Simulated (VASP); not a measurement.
Level of theory: PBE GGA, VASP's PBE PAW potentials (set 64) (plane waves; VASP).

The input files of a VASP run:

### INCAR
```
SYSTEM = Mg31O32
PREC = Normal
ENCUT = 400
EDIFF = 1E-5
NELM = 100
ALGO = Fast
LREAL = Auto
LASPH = .TRUE.
ISMEAR = 0
SIGMA = 0.05
GGA = PE
LWAVE = .TRUE.
LCHARG = .FALSE.
NELMIN = 4
ISYM = 0
NELECT = 256.0
IBRION = 2
ISIF = 2
NSW = 60
EDIFFG = -0.03
```

### POSCAR
```
Mg31O32
1.0
  8.4869590160   0.0000000000   0.0000000000
  0.0000000000   8.4869590160   0.0000000000
  0.0000000000   0.0000000000   8.4869590160
Mg O
31 32
Cartesian
  4.2434795080   0.0000000000   0.0000000000
  6.3652192620   2.1217397540   0.0000000000
  6.3652192620   0.0000000000   2.1217397540
  0.0000000000   0.0000000000   0.0000000000
  2.1217397540   2.1217397540   0.0000000000
  4.2434795080   4.2434795080   0.0000000000
  6.3652192620   6.3652192620   0.0000000000
  2.1217397540   0.0000000000   2.1217397540
  4.2189946312   2.0783374456   2.1648025840
  6.3542371370   4.2312582870   2.1370162802
  4.2434795080   0.0000000000   4.2434795080
  6.3923945048   2.1027883745   4.2916769483
  6.3652192620   0.0000000000   6.3652192620
  0.0000000000   4.2434795080   0.0000000000
  2.1217397540   6.3652192620   0.0000000000
  0.0000000000   2.1217397540   2.1217397540
  2.0904143883   4.2660802799   2.1335790618
  4.2519749540   6.3757176303   2.1022706700
  0.0000000000   0.0000000000   4.2434795080
  2.1617642527   2.1136941169   4.2487329356
  6.3412351158   6.3239471803   4.2610050784
  2.1217397540   0.0000000000   6.3652192620
  4.2221093452   2.1291658431   6.3800629533
  6.3524548756   4.2365880973   6.3544238501
  0.0000000000   6.3652192620   2.1217397540
  0.0000000000   4.2434795080   4.2434795080
  2.1203309188   6.3241933021   4.2415105335
  0.0000000000   2.1217397540   6.3652192620
  2.0923579019   4.2060435318   6.3746058387
  4.2442178734   6.3220121536   6.3186088831
  0.0000000000   6.3652192620   6.3652192620
  6.3652192620   2.1217397540   2.1217397540
  0.0000000000   4.2434795080   2.1217397540
  0.0000000000   2.1217397540   4.2434795080
  2.1217397540   2.1217397540   2.1217397540
  4.2321579047   4.2268959901   2.1230722066
  6.3652192620   6.3652192620   2.1217397540
  0.0000000000   0.0000000000   2.1217397540
  4.2007306954   2.0745692358   4.2084453412
  6.3699210373   4.2905821305   4.2835294676
  0.0000000000   6.3652192620   4.2434795080
  6.3652192620   2.1217397540   6.3652192620
  0.0000000000   4.2434795080   6.3652192620
  0.0000000000   2.1217397540   0.0000000000
  2.1217397540   6.3652192620   2.1217397540
  4.2434795080   0.0000000000   2.1217397540
  2.1335960357   4.2198348402   4.2610984349
  4.2541391285   6.3844591981   4.2475447614
  6.3652192620   0.0000000000   4.2434795080
  2.1217397540   2.1217397540   6.3652192620
  4.2557177029   4.2906924610   6.3819131104
  6.3652192620   6.3652192620   6.3652192620
  0.0000000000   0.0000000000   6.3652192620
  4.2434795080   2.1217397540   0.0000000000
  6.3652192620   4.2434795080   0.0000000000
  0.0000000000   6.3652192620   0.0000000000
  2.1217397540   0.0000000000   4.2434795080
  2.1217397540   6.3652192620   6.3652192620
  4.2434795080   0.0000000000   6.3652192620
  2.1217397540   4.2434795080   0.0000000000
  4.2434795080   6.3652192620   0.0000000000
  6.3652192620   0.0000000000   0.0000000000
  2.1217397540   0.0000000000   0.0000000000
```

File KPOINTS:
```
kpoints
0
G
  1 1 1
```

POTCAR, in this order: Mg O (PBE.64 set). Program: vasp_gam.

The resulting files:

File OUTCAR:
```
 ion  position               nearest neighbor table
   1  0.500  0.000  0.000-  46 2.12  54 2.12  59 2.12  61 2.12  62 2.12  63 2.12  18 2.98  23 3.00
                            22 3.00   3 3.00   5 3.00   7 3.00   8 3.00  13 3.00  15 3.00   2 3.00
   2  0.750  0.250  0.000-  32 2.12  42 2.12  44 2.12  54 2.12  55 2.12  62 2.12  16 3.00  28 3.00
                             1 3.00   3 3.00   4 3.00   6 3.00  13 3.00  14 3.00  10 3.00  24 3.00
   3  0.750  0.000  0.250-  32 2.12  37 2.12  38 2.12  46 2.12  49 2.12  62 2.12  18 2.99   9 2.99
                            19 3.00  25 3.00   4 3.00   7 3.00   1 3.00  11 3.00  16 3.00   2 3.00
   4  0.000  0.000  0.000-  38 2.12  44 2.12  53 2.12  56 2.12  62 2.12  63 2.12  15 3.00  16 3.00
                            22 3.00  25 3.00  28 3.00  31 3.00   2 3.00   3 3.00   5 3.00   7 3.00
   5  0.250  0.250  0.000-  35 2.12  44 2.12  50 2.12  54 2.12  60 2.12  63 2.12  29 2.97  23 2.97
                            28 3.00   4 3.00   6 3.00   8 3.00  14 3.00  16 3.00  22 3.00   1 3.00
   6  0.500  0.500  0.000-  51 2.11  54 2.12  55 2.12  60 2.12  61 2.12  36 2.12  23 2.98  18 2.99
                            24 3.00   5 3.00   7 3.00  15 3.00   2 3.00  30 3.00  10 3.00  29 3.02
   7  0.750  0.750  0.000-  37 2.12  52 2.12  55 2.12  56 2.12  61 2.12  62 2.12  18 2.98  25 3.00
                            31 3.00   3 3.00   4 3.00   6 3.00  13 3.00  14 3.00   1 3.00  24 3.01
   8  0.250  0.000  0.250-  35 2.12  38 2.12  45 2.12  46 2.12  57 2.12  63 2.12   9 2.95  20 3.00
                            18 3.00   5 3.00  25 3.00   1 3.00  11 3.00  15 3.00  16 3.00   4 3.00
   9  0.497  0.245  0.255-  39 2.04  46 2.08  35 2.10  32 2.15  36 2.15  54 2.17  20 2.93  11 2.94
                             8 2.95   3 2.99   1 3.00   5 3.01  10 3.03  12 3.04   2 3.05  17 3.05
  10  0.749  0.499  0.252-  32 2.11  36 2.12  33 2.13  37 2.13  55 2.14  40 2.15  21 2.98  26 3.00
                            16 3.00   2 3.00  18 3.00   6 3.00  25 3.02  14 3.02   7 3.02  12 3.03
  11  0.500  0.000  0.500-  39 2.08  48 2.10  46 2.12  49 2.12  57 2.12  59 2.12   9 2.94  20 2.97
                            30 3.00  22 3.00   3 3.00  13 3.00   8 3.00  12 3.01  18 3.01  21 3.01
  12  0.753  0.248  0.506-  42 2.07  34 2.10  49 2.10  32 2.17  40 2.19  39 2.19  28 2.95  13 2.95
                            24 2.97  19 2.97  26 3.00  11 3.01  23 3.01  16 3.02   3 3.02  10 3.03
...
```

OSZICAR:
```
...
DAV:   2    -0.148263236427E+03   -0.24567E+04   -0.23453E+04   480   0.328E+02
DAV:   3    -0.411078227685E+03   -0.26281E+03   -0.26091E+03   376   0.114E+02
DAV:   4    -0.416150905266E+03   -0.50727E+01   -0.50620E+01   368   0.172E+01
DAV:   5    -0.416212772404E+03   -0.61867E-01   -0.61824E-01   360   0.190E+00    0.407E+01
RMM:   6    -0.363532115837E+03    0.52681E+02   -0.23941E+02   320   0.322E+01    0.123E+01
RMM:   7    -0.364368336627E+03   -0.83622E+00   -0.16483E+01   320   0.749E+00    0.835E+00
RMM:   8    -0.364052500161E+03    0.31584E+00   -0.19586E+00   320   0.431E+00    0.110E+00
RMM:   9    -0.364070408662E+03   -0.17909E-01   -0.35867E-01   325   0.123E+00    0.615E-01
RMM:  10    -0.364076491771E+03   -0.60831E-02   -0.10184E-01   320   0.647E-01    0.284E-01
RMM:  11    -0.364080192947E+03   -0.37012E-02   -0.18023E-02   325   0.280E-01    0.460E-02
RMM:  12    -0.364080571616E+03   -0.37867E-03   -0.37228E-03   334   0.982E-02    0.276E-02
RMM:  13    -0.364080586062E+03   -0.14446E-04   -0.31155E-04   310   0.376E-02    0.165E-02
RMM:  14    -0.364080601469E+03   -0.15408E-04   -0.11005E-04   289   0.216E-02    0.143E-02
RMM:  15    -0.364080599534E+03    0.19352E-05   -0.25088E-05   209   0.103E-02
   1 F= -.36408060E+03 E0= -.36408060E+03  d E =-.364081E+03
       N       E                     dE             d eps       ncg     rms          rms(c)
DAV:   1    -0.365284870147E+03   -0.12043E+01   -0.46676E+02   328   0.547E+01    0.293E+00
RMM:   2    -0.366020701816E+03   -0.73583E+00   -0.10696E+01   320   0.783E+00    0.187E+00
RMM:   3    -0.365915197391E+03    0.10550E+00   -0.59927E-01   320   0.205E+00    0.157E+00
RMM:   4    -0.365780996370E+03    0.13420E+00   -0.11840E+00   320   0.210E+00    0.114E+00
RMM:   5    -0.365760984450E+03    0.20012E-01   -0.59956E-02   320   0.562E-01    0.833E-01
RMM:   6    -0.365755130377E+03    0.58541E-02   -0.27973E-01   320   0.998E-01    0.677E-01
RMM:   7    -0.365750578090E+03    0.45523E-02   -0.16783E-02   320   0.267E-01    0.535E-01
RMM:   8    -0.365747179658E+03    0.33984E-02   -0.72001E-02   323   0.531E-01    0.269E-01
RMM:   9    -0.365745093315E+03    0.20863E-02   -0.48020E-03   320   0.148E-01    0.121E-01
RMM:  10    -0.365744885291E+03    0.20802E-03   -0.27699E-03   318   0.994E-02    0.130E-02
RMM:  11    -0.365744891988E+03   -0.66962E-05   -0.12934E-04   278   0.245E-02    0.677E-03
RMM:  12    -0.365744894635E+03   -0.26477E-05   -0.31882E-05   222   0.926E-03
   2 F= -.36574489E+03 E0= -.36574489E+03  d E =-.166430E+01
       N       E                     dE             d eps       ncg     rms          rms(c)
DAV:   1    -0.365745347376E+03   -0.45539E-03   -0.12910E-01   376   0.993E-01    0.420E-02
RMM:   2    -0.365745450012E+03   -0.10264E-03   -0.21016E-03   320   0.121E-01    0.258E-02
RMM:   3    -0.365745402847E+03    0.47164E-04   -0.13183E-04   315   0.318E-02    0.185E-02
RMM:   4    -0.365745367661E+03    0.35187E-04   -0.18191E-04   294   0.249E-02    0.675E-03
RMM:   5    -0.365745367950E+03   -0.28899E-06   -0.24795E-05   219   0.985E-03
   3 F= -.36574537E+03 E0= -.36574537E+03  d E =-.166477E+01
       N       E                     dE             d eps       ncg     rms          rms(c)
DAV:   1    -0.365797730373E+03   -0.52363E-01   -0.36328E+01   368   0.169E+01    0.796E-01
RMM:   2    -0.365851312600E+03   -0.53582E-01   -0.67417E-01   320   0.213E+00    0.370E-01
RMM:   3    -0.365847144342E+03    0.41683E-02   -0.37780E-02   320   0.549E-01    0.261E-01
RMM:   4    -0.365843546782E+03    0.35976E-02   -0.19809E-02   320   0.299E-01    0.628E-02
RMM:   5    -0.365843602525E+03   -0.55743E-04   -0.16136E-03   321   0.969E-02    0.351E-02
RMM:   6    -0.365843617626E+03   -0.15101E-04   -0.53707E-04   320   0.477E-02    0.205E-02
RMM:   7    -0.365843617469E+03    0.15705E-06   -0.10212E-04   269   0.190E-02    0.107E-02
RMM:   8    -0.365843619657E+03   -0.21878E-05   -0.41619E-05   239   0.130E-02
   4 F= -.36584362E+03 E0= -.36584362E+03  d E =-.982517E-01
       N       E                     dE             d eps       ncg     rms          rms(c)
DAV:   1    -0.365844872138E+03   -0.12547E-02   -0.63281E+00   368   0.697E+00    0.330E-01
RMM:   2    -0.365854168459E+03   -0.92963E-02   -0.11692E-01   320   0.880E-01    0.153E-01
RMM:   3    -0.365853444419E+03    0.72404E-03   -0.68395E-03   320   0.228E-01    0.106E-01
RMM:   4    -0.365852848803E+03    0.59562E-03   -0.33673E-03   320   0.122E-01    0.223E-02
RMM:   5    -0.365852865163E+03   -0.16360E-04   -0.30966E-04   306   0.408E-02    0.113E-02
RMM:   6    -0.365852869957E+03   -0.47943E-05   -0.84510E-05   278   0.172E-02
   5 F= -.36585287E+03 E0= -.36585287E+03  d E =-.107502E+00
       N       E                     dE             d eps       ncg     rms          rms(c)
DAV:   1    -0.365861569172E+03   -0.87040E-02   -0.37799E+00   368   0.560E+00    0.277E-01
RMM:   2    -0.365867906318E+03   -0.63371E-02   -0.80587E-02   320   0.755E-01    0.141E-01
RMM:   3    -0.365867525263E+03    0.38105E-03   -0.44029E-03   320   0.189E-01    0.102E-01
RMM:   4    -0.365867135785E+03    0.38948E-03   -0.24177E-03   320   0.112E-01    0.298E-02
RMM:   5    -0.365867128948E+03    0.68365E-05   -0.19810E-04   315   0.338E-02    0.144E-02
RMM:   6    -0.365867134922E+03   -0.59741E-05   -0.94410E-05   279   0.181E-02
   6 F= -.36586713E+03 E0= -.36586713E+03  d E =-.142650E-01
       N       E                     dE             d eps       ncg     rms          rms(c)
DAV:   1    -0.365867443422E+03   -0.31447E-03   -0.22188E-01   400   0.135E+00    0.682E-02
RMM:   2    -0.365867810124E+03   -0.36670E-03   -0.47416E-03   320   0.181E-01    0.341E-02
RMM:   3    -0.365867787668E+03    0.22456E-04   -0.27120E-04   320   0.462E-02    0.245E-02
RMM:   4    -0.365867766253E+03    0.21415E-04   -0.14047E-04   304   0.269E-02    0.674E-03
RMM:   5    -0.365867766397E+03   -0.14357E-06   -0.12481E-05   196   0.828E-03
   7 F= -.36586777E+03 E0= -.36586777E+03  d E =-.148964E-01
       N       E                     dE             d eps       ncg     rms          rms(c)
DAV:   1    -0.365868922608E+03   -0.11564E-02   -0.35550E-01   352   0.174E+00    0.844E-02
RMM:   2    -0.365869472956E+03   -0.55035E-03   -0.70509E-03   320   0.231E-01    0.397E-02
RMM:   3    -0.365869437149E+03    0.35807E-04   -0.39138E-04   320   0.577E-02    0.286E-02
RMM:   4    -0.365869407874E+03    0.29275E-04   -0.18845E-04   313   0.307E-02    0.689E-03
RMM:   5    -0.365869408181E+03   -0.30650E-06   -0.14078E-05   194   0.934E-03
   8 F= -.36586941E+03 E0= -.36586941E+03  d E =-.164178E-02
       N       E                     dE             d eps       ncg     rms          rms(c)
DAV:   1    -0.365869473986E+03   -0.66112E-04   -0.12755E-01   360   0.104E+00    0.502E-02
RMM:   2    -0.365869676574E+03   -0.20259E-03   -0.25516E-03   320   0.138E-01    0.244E-02
RMM:   3    -0.365869664035E+03    0.12539E-04   -0.14159E-04   319   0.347E-02    0.176E-02
RMM:   4    -0.365869653498E+03    0.10537E-04   -0.69297E-05   289   0.187E-02    0.439E-03
RMM:   5    -0.365869653552E+03   -0.53620E-07   -0.53838E-06   192   0.565E-03
   9 F= -.36586965E+03 E0= -.36586965E+03  d E =-.188715E-02
       N       E                     dE             d eps       ncg     rms          rms(c)
DAV:   1    -0.365869954598E+03   -0.30110E-03   -0.18296E-01   360   0.124E+00    0.571E-02
RMM:   2    -0.365870234494E+03   -0.27990E-03   -0.33246E-03   320   0.160E-01    0.249E-02
RMM:   3    -0.365870219024E+03    0.15470E-04   -0.17871E-04   320   0.398E-02    0.176E-02
RMM:   4    -0.365870204122E+03    0.14902E-04   -0.81742E-05   292   0.201E-02    0.433E-03
RMM:   5    -0.365870204293E+03   -0.17123E-06   -0.66792E-06   192   0.625E-03
  10 F= -.36587020E+03 E0= -.36587020E+03  d E =-.550742E-03
```

### OUTCAR
```
------------------------ aborting loop because EDIFF is reached ----------------------------------------
  FORCE on cell =-STRESS in cart. coord.  units (eV):
  Direction    XX          YY          ZZ          XY          YZ          ZX
  --------------------------------------------------------------------------------------
  Total       -2.1870823     -2.1913786     -2.1892917      0.0066288     -0.0140200      0.0050077
  in kB       -5.7321745     -5.7434347     -5.7379652      0.0173736     -0.0367454      0.0131249
  external PRESSURE =      -5.7378581 kB  Pullay stress =       0.0000000 kB
  volume of cell :      611.30
      direct lattice vectors                 reciprocal lattice vectors
     8.486959016  0.000000000  0.000000000     0.117827834  0.000000000  0.000000000
     0.000000000  8.486959016  0.000000000     0.000000000  0.117827834  0.000000000
     0.000000000  0.000000000  8.486959016     0.000000000  0.000000000  0.117827834
  FREE ENERGIE OF THE ION-ELECTRON SYSTEM (eV)
  ---------------------------------------------------
  free  energy   TOTEN  =      -365.8702042933 eV

  energy  without entropy=     -365.8702042933  energy(sigma->0) =     -365.87020429

 reached required accuracy - stopping structural energy minimisation
```
(Selected blocks of OUTCAR.)

**CONTCAR**
```
Mg31O32
   1.00000000000000
     8.4869590160000001    0.0000000000000000    0.0000000000000000
     0.0000000000000000    8.4869590160000001    0.0000000000000000
     0.0000000000000000    0.0000000000000000    8.4869590160000001
  Mg              O
    31    32
Direct
     0.4998726702021418    0.9997413240274748    0.0000921116294208
     0.7480547136766438    0.2515713085845217    0.0004053472346658
     0.7481043970135051    0.9997351706551660    0.2519541781871750
     0.9998577081046586    0.9998277937687174    0.0001572509677720
     0.2515811358501662    0.2514321307700032    0.0003495597101004
     0.4998038974216696    0.4997125421998819    0.0002952932679810
     0.7480727831894937    0.7480080046062612    0.0001879397214198
     0.2515903945430117    0.9996091053767845    0.2518865641387891
     0.4997490861882847    0.2564495615526305    0.2572324629627352
     0.7426810637744267    0.4996600731202698    0.2574534644476024
     0.4998702417162149    0.9995217489222337    0.5001339802511126
     0.7429925930526482    0.2564400246993974    0.5004901234545291
     0.7480847282402630    0.9996164863192100    0.7484620249973657
     0.9997191557745321    0.4998117137790697    0.0003973057491006
     0.2515556927046057    0.7479818254198090    0.0000943988343880
     0.9997924779085745    0.2514995739762668    0.2521044505278194
     0.2566691075172936    0.4995601316463271    0.2571412757512816
     0.4998209895679520    0.7428497531293854    0.2568664243695942
     0.9999634448273310    0.9996447073767412    0.5001592862637084
     0.2567818902172818    0.2564620945262333    0.5003156060201572
     0.7430268506417382    0.7427597682713188    0.5002465496532581
     0.2516761082002015    0.9995854722791676    0.7483135391685576
     0.4997786807797963    0.2566007456777707    0.7433654471559026
     0.7429428778503270    0.4997009313645205    0.7435345491716705
     0.9997703533256471    0.7479082857046603    0.2518809437255645
     0.9998154923025930    0.4996486593880274    0.5003311738044327
     0.2568302934923581    0.7425316830750477    0.5000647457048059
     0.9998455311292674    0.2514523104780766    0.7486119051269384
     0.2565399421064630    0.4995913869744296    0.7435143585474883
     0.4998342207298171    0.7426068725290067    0.7431497737220203
     0.9998608765294027    0.7479822715949670    0.7483605618642626
     0.7498681162566262    0.2496074461711925    0.2503135365004611
     0.9997171633159012    0.4996889436186452    0.2474130141290952
     0.9998618090428562    0.2466584503450938    0.5003530802005601
     0.2497361392062266    0.2495137858231468    0.2501989033001605
     0.4997281763573233    0.4996410237212107    0.2347962213154307
     0.7499302695098063    0.7497678370177249    0.2501118763645450
     0.9998270838662529    0.9997027967636426    0.2489413032857910
     0.4998171853193183    0.2339988896702423    0.5002771458231652
     0.7653585195817781    0.4996181432696997    0.5005370841660706
     0.9998689996754385    0.7525357479636114    0.5001340804535003
     0.7499393576733546    0.2495589740363264    0.7504992934380901
     0.9998115935414924    0.4997023716225913    0.7533263896191573
     0.9998218564940333    0.2485757836056923    0.0003678097898824
     0.2496915115020801    0.7497336833139699    0.2499696120265528
     0.4998619876335614    0.9996877483849588    0.2472195662897052
     0.2342782343544770    0.4994985851985647    0.5003211325149809
     0.4999142671984809    0.7649846585064146    0.5000138267211461
     0.7528236101462846    0.9995521765193285    0.5002421196377460
     0.2497249368975895    0.2495126742967801    0.7504032166891642
     0.4997553305048278    0.4996165277676639    0.7658411223769018
     0.7499093696435606    0.7497109433029444    0.7502713335708128
     0.9999038482906297    0.9996853445811705    0.7513861283058112
     0.4998030410957772    0.2467486487892382    0.0002897750602398
     0.7526687258631148    0.4997579120762585    0.0003953052263788
     0.9997722403042354    0.7510319164738193    0.0001343693887681
     0.2470380454322043    0.9995456553458355    0.5001035032525889
     0.2497589904038415    0.7496887210771724    0.7502000677283823
     0.4998648861652493    0.9995031091769380    0.7530322293972247
     0.2467934165856804    0.4996983423968495    0.0003550090748072
     0.4998342558748841    0.7526246682459897    0.0001547359926002
     0.7510707032092653    0.9997708527411321    0.0001885673724949
     0.2486449304755363    0.9996851763827792    0.0001230448561809
```

At this cut-off the stress carries a Pulay error, which pulls relaxed volumes low. The cell is charged, with a uniform compensating background. The supercell is sampled at Γ alone, which is coarse: total energies, pressure and levels can be off, energies of defects by several tenths of an eV.

The cell is a supercell with a defect, built from MgO (rock salt): vac_Mg, charge -2. The run is not spin-polarised, so no state with unpaired spins was tried.
